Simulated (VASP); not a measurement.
```
IrO2
1.0
    4.54264     0.00000     0.00000
    0.00000     4.54264     0.00000
    0.00000     0.00000     3.18668
Ir O
2 4
Direct
  0.00000   0.00000   0.00000
  0.50000   0.50000   0.50000
  0.30830   0.30830   0.00000
  0.80830   0.19170   0.50000
  0.19170   0.80830   0.50000
  0.69170   0.69170   0.00000
```

These are PBE GGA with spin-orbit coupling, VASP's PBE PAW potentials (set 64) (plane waves; VASP 6.6.1) values and carry that method's errors. Numerical set-up: 520 eV cut-off, 6×6×9 Γ-centred mesh, Gaussian smearing of 0.050 eV, potentials Ir O.

Give the stress tensor in GPa (positive for a compressed cell).

```
1.46  0.00  0.00
0.00  1.46  0.00
0.00  0.00  1.80
```
The pressure is its mean diagonal, 1.57 GPa.

The compound is IrO2 in the rutile structure. It was relaxed first.
